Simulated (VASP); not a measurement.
All values below come from AM05 GGA, VASP's PBE PAW potentials (set 64) (plane waves; VASP).

A VASP calculation is set up with these files.

File KPOINTS:
```
kpoints
0
G
 14 14 14
0 0 0
```

### POSCAR
```
VN
1
    0.0000000000     2.0700000000     2.0700000000
    2.0700000000     0.0000000000     2.0700000000
    2.0700000000     2.0700000000     0.0000000000
V N
1 1
Direct
  0.0000000000   0.0000000000   0.0000000000
  0.5000000000   0.5000000000   0.5000000000
```

INCAR:
```
ALGO = Normal
EDIFF = 1E-6
EDIFFG = -0.01
ENCUT = 520
GGA = AM
IBRION = 2
ISIF = 3
ISMEAR = 1
LASPH = .TRUE.
LCHARG = .FALSE.
LMAXMIX = 4
LREAL = .FALSE.
LWAVE = .FALSE.
NELM = 100
NSW = 60
PREC = Accurate
SIGMA = 0.1
SYSTEM = VN
```

POTCAR, in this order: V_sv N (PBE.64 set). Program: vasp_std.

What VASP printed:

OUTCAR:
```
 ion  position               nearest neighbor table
   1  0.000  0.000  0.000-   2 2.07   2 2.07   2 2.07   2 2.07   2 2.07   2 2.07
   2  0.500  0.500  0.500-   1 2.07   1 2.07   1 2.07   1 2.07   1 2.07   1 2.07
  LATTYP: Found a face centered cubic cell.
 ALAT       =     4.1400000000
 Subroutine PRICEL returns:
 Original cell was already a primitive cell.
 Subroutine GETGRP returns: Found 48 space group operations
The static configuration has the point symmetry O_h .
The dynamic configuration has the point symmetry O_h .
 Subroutine INISYM returns: Found 48 space group operations
 Subroutine IBZKPT returns following result:
 Found    104 irreducible k-points:

 Following reciprocal coordinates:
            Coordinates               Weight
  0.000000  0.000000  0.000000      1.000000
  0.071429  0.000000  0.000000      8.000000
  0.142857  0.000000  0.000000      8.000000
  0.214286  0.000000  0.000000      8.000000
  0.285714  0.000000  0.000000      8.000000
  0.357143  0.000000  0.000000      8.000000
  0.428571  0.000000  0.000000      8.000000
  0.500000  0.000000  0.000000      4.000000
  0.071429  0.071429  0.000000      6.000000
  0.142857  0.071429  0.000000     24.000000
  0.214286  0.071429  0.000000     24.000000
  0.285714  0.071429  0.000000     24.000000
  0.357143  0.071429  0.000000     24.000000
  0.428571  0.071429  0.000000     24.000000
  0.500000  0.071429  0.000000     24.000000
 -0.428571  0.071429  0.000000     24.000000
 -0.357143  0.071429  0.000000     24.000000
 -0.285714  0.071429  0.000000     24.000000
 -0.214286  0.071429  0.000000     24.000000
 -0.142857  0.071429  0.000000     24.000000
 -0.071429  0.071429  0.000000     12.000000
  0.142857  0.142857  0.000000      6.000000
  0.214286  0.142857  0.000000     24.000000
  0.285714  0.142857  0.000000     24.000000
...
```

**OSZICAR**
```
       N       E                     dE             d eps       ncg     rms          rms(c)
DAV:   1     0.145007198385E+03    0.14501E+03   -0.99950E+03  2704   0.156E+03
DAV:   2    -0.175046901043E+02   -0.16251E+03   -0.15757E+03  2899   0.424E+02
DAV:   3    -0.250821185119E+02   -0.75774E+01   -0.74719E+01  2987   0.929E+01
DAV:   4    -0.251937701945E+02   -0.11165E+00   -0.11154E+00  3039   0.111E+01
DAV:   5    -0.251949684429E+02   -0.11982E-02   -0.11982E-02  3089   0.109E+00    0.300E+01
DAV:   6    -0.212211326766E+02    0.39738E+01   -0.32042E+01  3441   0.729E+01    0.989E+00
DAV:   7    -0.201944072709E+02    0.10267E+01   -0.84164E+00  3197   0.364E+01    0.948E+00
DAV:   8    -0.200886727349E+02    0.10573E+00   -0.11124E+00  2895   0.158E+01    0.236E+00
DAV:   9    -0.200326737272E+02    0.55999E-01   -0.14502E-01  3174   0.579E+00    0.346E-01
DAV:  10    -0.200323333537E+02    0.34037E-03   -0.83662E-03  2819   0.112E+00    0.310E-01
DAV:  11    -0.200320127490E+02    0.32060E-03   -0.91378E-04  2789   0.438E-01    0.429E-02
DAV:  12    -0.200320242719E+02   -0.11523E-04   -0.38656E-05  2744   0.914E-02    0.406E-02
DAV:  13    -0.200320184488E+02    0.58231E-05   -0.17365E-05  2769   0.623E-02    0.252E-03
DAV:  14    -0.200320184036E+02    0.45180E-07   -0.58157E-07  1447   0.820E-03
   1 F= -.20032018E+02 E0= -.20031997E+02  d E =-.200320E+02
       N       E                     dE             d eps       ncg     rms          rms(c)
DAV:   1    -0.233183034967E+02   -0.32863E+01   -0.77715E+01  2729   0.137E+02    0.257E+01
DAV:   2    -0.204574854932E+02    0.28608E+01   -0.11551E+01  2719   0.571E+01    0.503E+00
DAV:   3    -0.200690837283E+02    0.38840E+00   -0.15570E+00  3134   0.142E+01    0.360E+00
DAV:   4    -0.199683685691E+02    0.10072E+00   -0.50359E-01  2889   0.109E+01    0.209E+00
DAV:   5    -0.199634946882E+02    0.48739E-02   -0.33788E-02  2714   0.315E+00    0.511E-01
DAV:   6    -0.199619277728E+02    0.15669E-02   -0.69080E-03  2759   0.131E+00    0.628E-02
DAV:   7    -0.199619068429E+02    0.20930E-04   -0.13447E-04  2899   0.170E-01    0.389E-02
DAV:   8    -0.199619051877E+02    0.16552E-05   -0.44456E-06  2929   0.313E-02    0.158E-02
DAV:   9    -0.199619061129E+02   -0.92528E-06   -0.26344E-06  2365   0.222E-02
   2 F= -.19961906E+02 E0= -.19961997E+02  d E =0.701123E-01
       N       E                     dE             d eps       ncg     rms          rms(c)
DAV:   1    -0.214709394757E+02   -0.15090E+01   -0.31086E+01  2709   0.934E+01    0.155E+01
DAV:   2    -0.207458942344E+02    0.72505E+00   -0.98240E+00  2734   0.472E+01    0.561E+00
DAV:   3    -0.201052123640E+02    0.64068E+00   -0.14838E+00  3086   0.163E+01    0.215E+00
DAV:   4    -0.200837728384E+02    0.21440E-01   -0.24929E-01  2744   0.442E+00    0.757E-01
DAV:   5    -0.200782594607E+02    0.55134E-02   -0.20418E-02  3251   0.182E+00    0.598E-01
DAV:   6    -0.200785604818E+02   -0.30102E-03   -0.12228E-02  2719   0.168E+00    0.487E-01
DAV:   7    -0.200773714936E+02    0.11890E-02   -0.36380E-03  2735   0.983E-01    0.458E-02
DAV:   8    -0.200773793317E+02   -0.78382E-05   -0.11499E-04  2739   0.131E-01    0.237E-02
DAV:   9    -0.200773779755E+02    0.13562E-05   -0.96103E-06  3034   0.278E-02    0.104E-02
DAV:  10    -0.200773780193E+02   -0.43762E-07   -0.33879E-06  2348   0.278E-02
   3 F= -.20077378E+02 E0= -.20077411E+02  d E =-.453596E-01
       N       E                     dE             d eps       ncg     rms          rms(c)
DAV:   1    -0.200777426186E+02   -0.36464E-03   -0.77026E-03  2709   0.141E+00    0.243E-01
DAV:   2    -0.200775019693E+02    0.24065E-03   -0.16565E-03  2709   0.655E-01    0.744E-02
DAV:   3    -0.200774086299E+02    0.93339E-04   -0.29945E-04  3085   0.222E-01    0.359E-02
DAV:   4    -0.200773982502E+02    0.10380E-04   -0.50450E-05  2929   0.962E-02    0.144E-02
DAV:   5    -0.200773979524E+02    0.29783E-06   -0.29721E-06  2644   0.211E-02
   4 F= -.20077398E+02 E0= -.20077431E+02  d E =-.453795E-01
```

**OUTCAR**
```
------------------------ aborting loop because EDIFF is reached ----------------------------------------
  FORCE on cell =-STRESS in cart. coord.  units (eV):
  Direction    XX          YY          ZZ          XY          YZ          ZX
  --------------------------------------------------------------------------------------
  Total        0.0046775      0.0046775      0.0046775     -0.0000000      0.0000000      0.0000000
  in kB        0.4446782      0.4446782      0.4446782     -0.0000000      0.0000000      0.0000000
  external PRESSURE =       0.4446782 kB  Pullay stress =       0.0000000 kB
  volume of cell :       16.85
      direct lattice vectors                 reciprocal lattice vectors
    -0.000000000  2.034928391  2.034928391    -0.245708892  0.245708892  0.245708892
     2.034928391  0.000000000  2.034928391     0.245708892 -0.245708892  0.245708892
     2.034928391  2.034928391 -0.000000000     0.245708892  0.245708892 -0.245708892
  FREE ENERGIE OF THE ION-ELECTRON SYSTEM (eV)
  ---------------------------------------------------
  free  energy   TOTEN  =       -20.0773979524 eV

  energy  without entropy=      -20.0774977076  energy(sigma->0) =      -20.07743120

 reached required accuracy - stopping structural energy minimisation
```
(Selected blocks of OUTCAR.)

File CONTCAR:
```
VN
   1.00000000000000
    -0.0000000000000000    2.0349283913602338    2.0349283913602338
     2.0349283913602338    0.0000000000000000    2.0349283913602338
     2.0349283913602338    2.0349283913602338   -0.0000000000000000
  V               N
     1     1
Direct
     1.0000000000000000    1.0000000000000000    1.0000000000000000
     0.5000000000000000    0.5000000000000000    0.5000000000000000
```

Energy and stress use the plane-wave basis of the starting cell.

The compound is VN in the rock salt structure, which distorts at low temperature. This run relaxes it. Symmetry was kept, so distortions that lower it aren't found. The run is not spin-polarised, so no magnetic state was tried. VASP warned that the highest band is occupied, so more bands are needed.
